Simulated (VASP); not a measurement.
Energy against volume of Mg$_{2}$Si (antifluorite). Level of theory: r2SCAN+rVV10, VASP's PBE PAW potentials (set 64) (plane waves; VASP). Numerical set-up: 520 eV cut-off, 6×6×6 Γ-centred mesh, Gaussian smearing of 0.050 eV, potentials Mg Si.

```tsv
V (Å³/atom)	E (eV/atom)
20.417	-5.77877
21.048	-5.78214
21.680	-5.77844
22.311	-5.76867
```

Question: Fit these four points and predict the energy of the run at 19.786 Å³/atom.

Answer: A cubic in V^(−2/3), the third-order Birch-Murnaghan form, passes through the four points with V0 = 21.02 Å³/atom and B0 = 60 GPa, and gives -5.7672 eV/atom there. The run gave -5.7672 eV/atom, -0.0 meV/atom from the fit; all five points give B0 = 60 GPa.

The compound is Mg2Si in the antifluorite structure. It was relaxed first.
